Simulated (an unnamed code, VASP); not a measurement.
## SiGe2N4: VASP beside the unnamed code

Aim: how closely do two programs agree when they are given the same cell, functional and k mesh? Of the first pair: The two relaxations start from unlike cells of this crystal (the structure described is the unnamed code's start), so only their ends are compared.

Method: plane waves, with VASP 6.6.1 beside it; PBEsol, in the unnamed code.

## Step 1: The structure

Symmetry: Pm, No. 6, monoclinic system. Conventional cell: a = 7.604 Å, b = 2.906 Å, c = 7.604 Å, α = 90.00°, β = 120.00°, γ = 90.00°. Nearest to Ge lie 4 N at 1.73 to 1.74 Å. Ge has 4 N at 1.73 to 1.74 Å nearest. Nearest to Si lie 4 N at 1.73 to 1.74 Å. Si has 4 N at 1.73 to 1.74 Å nearest. Farther neighbours and most contacts between anions are not listed.

As a file:

```xyz
14
Lattice="7.6044 0.0000 0.0000 -3.8022 6.5856 0.0000 0.0000 0.0000 2.9063" Properties=species:S:1:pos:R:3 pbc="T T T"
Ge    5.1801    1.1496    0.7266
Ge    1.5945    5.0609    2.1797
Ge    4.0188    3.9113    0.7266
Ge    2.2077    1.5247    0.7266
Si   -1.3779    5.4360    2.1797
Si   -0.2166    2.6743    2.1797
N    -1.0237    2.1748    0.7266
N     5.2091    0.2009    2.1797
N     2.4306    4.6116    0.7266
N     4.8259    4.4108    2.1797
N    -1.4069    6.3847    0.7266
N     1.3716    1.9740    2.1797
N     3.8022    2.1952    0.7266
N     0.0000    4.3904    2.1797
```

## Step 2: unnamed code: relaxation of cell and atoms, PBEsol, pair 1

The unnamed code runs on its PAW soft_1 files.

The relaxed volume is the usual yardstick between codes: in a stiff, nearly cubic crystal its relative difference is about their pressure difference at one cell divided by the bulk modulus.

input.yaml reads:

```yaml
crystal:
  lattice:
    - [7.6044, 0.0, 0.0]
    - [-3.8022, 6.58560358, 0.0]
    - [0.0, 0.0, 2.9063]
  atoms:
    - { symbol: Ge, position: [0.768477, 0.174557, 0.25] }
    - { symbol: Ge, position: [0.59392, 0.768477, 0.75] }
    - { symbol: Ge, position: [0.825443, 0.59392, 0.25] }
    - { symbol: Ge, position: [0.40608, 0.231523, 0.25] }
    - { symbol: Si, position: [0.231523, 0.825443, 0.75] }
    - { symbol: Si, position: [0.174557, 0.40608, 0.75] }
    - { symbol: "N", position: [0.0305, 0.33024, 0.25] }
    - { symbol: "N", position: [0.70026, 0.0305, 0.75] }
    - { symbol: "N", position: [0.66976, 0.70026, 0.25] }
    - { symbol: "N", position: [0.9695, 0.66976, 0.75] }
    - { symbol: "N", position: [0.29974, 0.9695, 0.25] }
    - { symbol: "N", position: [0.33024, 0.29974, 0.75] }
    - { symbol: "N", position: [0.66666667, 0.33333333, 0.25] }
    - { symbol: "N", position: [0.33333333, 0.66666667, 0.75] }
kpoints:
  mp_grid: { grid: [4, 4, 9] }
scf:
  occupations: { method: fermi_dirac, width: 0.02 }
hamiltonian:
  xc: pbesol
  pseudopotentials: { kind: paw, paw: { folder: soft_1 }, xc_functional: pbe }
basis:
  ecutwfc: 600
output:
  forces: true
  stress: true
relax:
  f_tol: 0.005
  max_steps: 70
  cell: { stress_tol: 0.02, p_target: 0 }
```

On the command line:

```sh
> dft run input.yaml --threads 4 --pin off --max-ram 10240MiB --backend cpu --events-out ev --progress --plain --runs-dir out
```

Numbers of over 12 decimals in the logs are rounded to 6 here.

Log:

```text
Engine: dft, aarch64-unknown-linux-gnu
Pseudopotentials: kind: paw
Pseudopotential: Ge, paw, valence charge 14, recommended cutoff 420 eV (normal), soft_1/Ge.paw
Pseudopotential: Si, paw, valence charge 4, recommended cutoff 420 eV (normal), soft_1/Si.paw
Pseudopotential: N, paw, valence charge 5, recommended cutoff 420 eV (normal), soft_1/N.paw
Functional definition: PBEsol
  exchange = pbesol_x
  correlation = pbesol_c
Crystal: 14 atoms, lattice volume = 145.546 Å³
Basis set: ecut = 600 eV, 4799 PW (Γ), exchange–correlation on 128×128×48 points (8 copies of the dense FFT grid, shifted against one another)
Bands: 66, of which v1, the nominal top of the filled ones, is band 52 counted from 1 (51 counted from 0)
Symmetry: 2 space group operations
Space group: Pm (ITA 6), of the structure as read, at distance tolerance 5.3e-5 Å
k-points: 50 of 144 (time reversal used)
Non-local potential: Ge, projectors of the file, l = 0: 2, l = 1: 2, l = 2: 3, l = 3: 1
Non-local potential: Si, projectors of the file, l = 0: 2, l = 1: 2, l = 2: 1
Non-local potential: N, projectors of the file, l = 0: 2, l = 1: 2, l = 2: 1
PAW form: soft (Blöchl's): semilocal exchange-correlation on the pseudo side does not see the compensation charge
PAW frozen core: Ge, regenerated for the run's functional, and the local potential with it (the file was generated under x = pbe(κ = 0.804, μ = 0.219515), c = pbe(β = 0.066725))
PAW frozen core: Si, regenerated for the run's functional, and the local potential with it (the file was generated under x = pbe(κ = 0.804, μ = 0.219515), c = pbe(β = 0.066725))
PAW frozen core: N, regenerated for the run's functional, and the local potential with it (the file was generated under x = pbe(κ = 0.804, μ = 0.219515), c = pbe(β = 0.066725))
PAW one-centre angular grid: Ge, 590 points (default); XC on 64 Gauss nodes
PAW one-centre angular grid: Si, 110 points (default); XC on 64 Gauss nodes
PAW one-centre angular grid: N, 110 points (default); XC on 64 Gauss nodes
Initial density: superposition of atomic densities (chi_scale 0.1, normalization cell, long waves kept (reshape's long-wave potential 0.20 eV rms))
Initial wavefunctions: pseudopotential atomic-orbital guess
Functional: x = pbesol(κ = 0.804, μ = 0.123457), c = pbesol(β = 0.046)
SCF iter   1: F=—  HF=-21299.058450 eV  |F-HF|=—  |Δ(HF+E_count)|=         —  Δρ=1.49e-1  dr2=3.09e1  ethr=3.10e-3  ⟨swp⟩=6.4  Hψ=13665  notcnv=0  defer=69
preconditioner: auto → Resta (q_TF=auto, 2.580 Å⁻¹)  ε∞=3.1  [insulator: Δε(μ)=5.223 eV  Ē_g=21.708 eV  σ=0.020 eV  W_gap=1.00  n_scr=44 (ndim 8)  ℏωp=31.4 eV  f_vac=0.030  D(μ)=0.00/eV (n_scr^D=0)  ε∞_Penn≈3.1]
SCF iter   2: F=—  HF=-21289.819213 eV  |F-HF|=—  |Δ(HF+E_count)|=    9.24e0  Δρ=4.84e-2  dr2=2.06e0  ethr=3.10e-3  ⟨swp⟩=3.9  Hψ=7946  notcnv=0  defer=407
SCF iter   3: F=—  HF=-21289.417182 eV  |F-HF|=—  |Δ(HF+E_count)|=   4.02e-1  Δρ=2.21e-2  dr2=4.20e-1  ethr=1.98e-3  ⟨swp⟩=2.5  Hψ=4032  notcnv=0  defer=412
SCF iter   4: F=—  HF=-21289.350637 eV  |F-HF|=—  |Δ(HF+E_count)|=   6.65e-2  Δρ=2.53e-3  dr2=1.14e-2  ethr=4.04e-4  ⟨swp⟩=3.1  Hψ=5782  notcnv=0  defer=412
SCF iter   5: F=—  HF=-21289.342163 eV  |F-HF|=—  |Δ(HF+E_count)|=   8.47e-3  Δρ=1.61e-3  dr2=3.43e-3  ethr=1.10e-5  ⟨swp⟩=2.3  Hψ=5795  notcnv=0  defer=412
SCF iter   6: F=—  HF=-21289.345366 eV  |F-HF|=—  |Δ(HF+E_count)|=   3.20e-3  Δρ=3.72e-4  dr2=2.46e-4  ethr=3.29e-6  ⟨swp⟩=2.6  Hψ=5813  notcnv=0  defer=412
SCF iter   7: F=—  HF=-21289.345553 eV  |F-HF|=—  |Δ(HF+E_count)|=   1.87e-4  Δρ=1.48e-4  dr2=4.05e-5  ethr=2.37e-7  ⟨swp⟩=2.0  Hψ=5675  notcnv=0  defer=412
SCF iter   8: F=—  HF=-21289.345654 eV  |F-HF|=—  |Δ(HF+E_count)|=   1.01e-4  Δρ=1.06e-4  dr2=1.71e-5  ethr=3.89e-8  ⟨swp⟩=2.0  Hψ=4920  notcnv=0  defer=412
SCF iter   9: F=—  HF=-21289.345660 eV  |F-HF|=—  |Δ(HF+E_count)|=   5.38e-6  Δρ=1.96e-5  dr2=6.05e-7  ethr=1.65e-8  ⟨swp⟩=3.0  Hψ=6906  notcnv=0  defer=412
SCF iter  10: F=—  HF=-21289.345660 eV  |F-HF|=—  |Δ(HF+E_count)|=   7.46e-7  Δρ=1.01e-5  dr2=1.44e-7  ethr=9.62e-11  ⟨swp⟩=6.0  Hψ=12061  notcnv=0
SCF iter  11: F=-21289.345660 eV  HF=-21289.345660 eV  |F-HF|=8.55e-10  |Δ(HF+E_count)|=   2.04e-8  Δρ=3.23e-6  dr2=1.38e-8  ethr=9.62e-11  ⟨swp⟩=5.0  Hψ=11202  notcnv=0
SCF 1 converged in 11 iterations: F = -21289.345660 eV  dr2 = 1.38e-8
  greatest PAW one-centre occupation: 0.999 electrons in one spin orbital (limit 2), on the Ge atom at site 0 (counted from 0), in its partial waves of l = 2
relax step   1: F+E_penalty+E_count = -21289.34566042 eV  Δ(F+E_penalty+E_count) = +0.000e0 eV  max|allowed force component| = 3.075e0 eV/Å  Δτ_max = 0.0000 Å  P = +35.045 GPa  Ω = 145.546 Å³  (11 SCF iters, dr2 threshold 1.00e-7 eV, accepted)
[...]
relax step   5: F+E_penalty+E_count = -21291.77414780 eV  Δ(F+E_penalty+E_count) = -6.342e-3 eV  max|allowed force component| = 5.409e-2 eV/Å  Δτ_max = 0.0381 Å  P = -0.041 GPa  Ω = 163.923 Å³  energy of the carried Pulay correction = -3.080e-3 eV  (6 SCF iters, dr2 threshold 1.40e-6 eV, accepted)
[...]
relax step   6: F+E_penalty+E_count = -21291.77456176 eV  Δ(F+E_penalty+E_count) = -4.140e-4 eV  max|allowed force component| = 9.597e-3 eV/Å  Δτ_max = 0.0066 Å  P = -0.004 GPa  Ω = 163.912 Å³  energy of the carried Pulay correction = -3.078e-3 eV  (5 SCF iters, dr2 threshold 1.83e-7 eV, accepted)
[...]
relax step   7: F+E_penalty+E_count = -21291.77457017 eV  Δ(F+E_penalty+E_count) = -8.404e-6 eV  max|allowed force component| = 2.278e-3 eV/Å  Δτ_max = 0.0011 Å  P = -0.001 GPa  Ω = 163.908 Å³  energy of the carried Pulay correction = -3.078e-3 eV  (5 SCF iters, dr2 threshold 5.76e-9 eV, accepted)
[...]
relax step   8: F+E_penalty+E_count = -21291.77669826 eV  Δ(F+E_penalty+E_count) = -2.128e-3 eV  max|allowed force component| = 2.117e-3 eV/Å  Δτ_max = 0.0000 Å  P = -0.013 GPa  Ω = 163.908 Å³  stress off target by 1.73e-2 GPa  SCF on the basis re-selected at this cell (its energy is not comparable with the rows above)  (6 SCF iters)
basis re-selected at this cell: Δ(F+E_penalty+E_count) = -2.128e-3 eV, ΔP = -0.012 GPa vs the last step (what re-selecting the basis moved, of the pressure what is left beyond the Pulay correction that the steps carried, after the strain that the cell walked since its last selection, with what the two solves' SCF thresholds leave and, on support functions, any second-order correction that the steps lacked; it is no measure of the basis error at this ecutwfc). The dense FFT grid was sized anew with the basis: this SCF ran on 64×64×25 points, the steps before it on 64×64×24, so part of this shift can come from that change (see relax.cell in the input reference). [rest of the remark cut]
SCF converged after 6 iterations
Free energy (F): -21291.776698 eV
Harris-Foulkes:  -21291.776698 eV  (|F-HF|=3.64e-12)
Internal energy: -21291.776698 eV  (E = F + TS)
E sigma→0 (E₀):  -21291.776698 eV
Fermi energy:    10.016779 eV
--- Per-component energies (eV) ---
  E_band       = -533.257371
  E_kinetic    = 1503.173651
  E_local      = -11718.648569  (includes V_loc(G=0)·N_el)
  E_nonlocal   = 1225.685343
  E_hartree    = 5396.662930
  E_xc         = -866.396232
  E_vxc        = -956.059218  (∫ρ·V_xc dr)
  E_paw        = -9900.375578  (= ΣΔE_a)
  E_vpaw       = -1380.734693  (= ΣTr[D̂ρ^β])
  E_aug_tail   = 0.000163  (compensation charges beyond the density's cutoff)
  E_ewald      = -6935.838070
  E_core_change = 3.959663  (= ΣΔE_core)
  E_smearing   = -0.000000  (= −TS)
  E_closure    = -0.000000  (closes the sum)
  Σ components = -21291.776698   (vs F -21291.776698, Δ=0.00e0)
--- Forces (eV/Å), atoms counted from 1 ---
  atom   1  Ge    -0.00147788     0.00030642     0.00000000
  atom   2  Ge     0.00014333    -0.00046269     0.00000000
  atom   3  Ge     0.00011321    -0.00027028     0.00000000
  atom   4  Ge     0.00056925    -0.00011812     0.00000000
  atom   5  Si     0.00176438     0.00211732     0.00000000
  atom   6  Si    -0.00019491    -0.00054332     0.00000000
  atom   7  N      0.00079741     0.00016890     0.00000000
  atom   8  N      0.00004015     0.00016680     0.00000000
  atom   9  N     -0.00020974     0.00039372     0.00000000
  atom  10  N     -0.00099241    -0.00051343     0.00000000
  atom  11  N     -0.00043730    -0.00143022     0.00000000
  atom  12  N     -0.00028184     0.00014009    -0.00000000
  atom  13  N      0.00058859    -0.00038117     0.00000000
  atom  14  N     -0.00042241     0.00042552     0.00000000
  max |Σ_I F_I| component: 4.60e-7 eV/Å
--- Stress (GPa, compression-positive) ---
       -0.009574       0.003184      -0.000000
        0.003179      -0.012026       0.000000
       -0.000000       0.000000      -0.017286
  P = ⅓ Tr σ = -0.0130 GPa (-0.130 kbar)
--- Relaxed structure (7 steps of the walk, 7 accepted, 1 SCFs on fresh bases) ---
  F+E_penalty+E_count = -21291.77669826 eV   max|allowed force component| = 2.117e-3 eV/Å   (the final SCF, on the basis selected at the relaxed cell)
  cell:  # Å, volume = 163.9080 Å³
    - [7.912273, -0.0037247, -6.842220350386212e-17]
    - [-3.959362, 6.851889, 3.456922443773983e-17]
    - [-2.615005129178824e-17, 1.580435185814875e-19, 3.024174]
  atoms:
    - { symbol: Ge, position: [0.771694, 0.173559, 0.250000] }
    - { symbol: Ge, position: [0.587191, 0.759916, 0.750000] }
    - { symbol: Ge, position: [0.834277, 0.597006, 0.250000] }
    - { symbol: Ge, position: [0.400170, 0.231752, 0.250000] }
    - { symbol: Si, position: [0.236708, 0.826847, 0.750000] }
    - { symbol: Si, position: [0.172485, 0.411371, 0.750000] }
    - { symbol: N, position: [0.039653, 0.343643, 0.250000] }
    - { symbol: N, position: [0.704070, 0.026542, 0.750000] }
    - { symbol: N, position: [0.660733, 0.686609, 0.250000] }
    - { symbol: N, position: [0.983767, 0.683493, 0.750000] }
    - { symbol: N, position: [0.303507, 0.961777, 0.250000] }
    - { symbol: N, position: [0.316267, 0.300673, 0.750000] }
    - { symbol: N, position: [0.666538, 0.333241, 0.250000] }
    - { symbol: N, position: [0.322938, 0.663572, 0.750000] }
```

Together with a second run for the bands and any earlier pass of the relaxation (not shown), it took 3.3 min on 4 threads of Arm Neoverse V1, shared host.

The column dr2 measures how far the density is from self-consistency, as an energy; F and HF (Harris–Foulkes) agree once it is small.

(Part 1 of 3 ends here.)

[Lines on the potential files, build, host, timing and source positions are cut from VASP's logs without a mark.]

[Logs are printed without paths, hosts, clocks, repeated set-up lines and the standing remarks that a program may print on its own settings, such as how far it seeks lower states.]

[Hosts, paths, dates, database ids (printed as entryN), source tags and the programs' standing remarks are cut or masked in the printed files.]

[VASP runs that did not converge can be left out without a line of their own.]
